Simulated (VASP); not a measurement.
The cell holds one MgH₂ (rutile) (110) slab, with vacuum along c, ions free to move until forces fall under 0.03 eV/Å, no reconstruction beyond this cell, dipole correction on. Ionisation potential and electron affinity count from the cell's own band edges, surface states included.

Here is the system:

```yaml
crystal:
  lattice:
    - [3.00917, 0.00000, 0.00000]
    - [0.00000, 6.37801, 0.00000]
    - [0.00000, 0.00000, 24.53362]
  atoms:
    - { symbol: H, position: [0.00000, 0.50000, 0.31677] }
    - { symbol: H, position: [0.00000, 0.00000, 0.44998] }
    - { symbol: H, position: [0.50000, 0.81283, 0.36510] }
    - { symbol: H, position: [0.50000, 0.18717, 0.36510] }
    - { symbol: H, position: [0.00000, 0.50000, 0.42006] }
    - { symbol: H, position: [0.00000, 0.50000, 0.57994] }
    - { symbol: H, position: [0.50000, 0.30087, 0.50000] }
    - { symbol: H, position: [0.50000, 0.69913, 0.50000] }
    - { symbol: H, position: [0.00000, 0.00000, 0.55002] }
    - { symbol: H, position: [0.50000, 0.81283, 0.63490] }
    - { symbol: H, position: [0.50000, 0.18717, 0.63490] }
    - { symbol: H, position: [0.00000, 0.50000, 0.68323] }
    - { symbol: Mg, position: [0.00000, 0.00000, 0.37432] }
    - { symbol: Mg, position: [0.50000, 0.50000, 0.36232] }
    - { symbol: Mg, position: [0.00000, 0.50000, 0.50000] }
    - { symbol: Mg, position: [0.50000, 0.00000, 0.50000] }
    - { symbol: Mg, position: [0.00000, 0.00000, 0.62568] }
    - { symbol: Mg, position: [0.50000, 0.50000, 0.63768] }
```

Computed with PBE GGA, VASP's PBE PAW potentials (set 64) (plane waves; VASP 6.6.1). Run with 400 eV cut-off, 7×3×1 Γ-centred mesh, Gaussian smearing of 0.050 eV, potentials H Mg.

Slab and bulk use different k-meshes, so the surface energy is good to a few per cent at best.

Question: Predict its surface energy, ionisation potential, electron affinity.

Answer: 
```
Quantity                  Value
--------------------  ---------
surface energy        0.50 J/m²
ionisation potential    5.90 eV
electron affinity       2.65 eV
```

The cell is a thin slab with vacuum, built from MgH2 (rutile): (110) face.
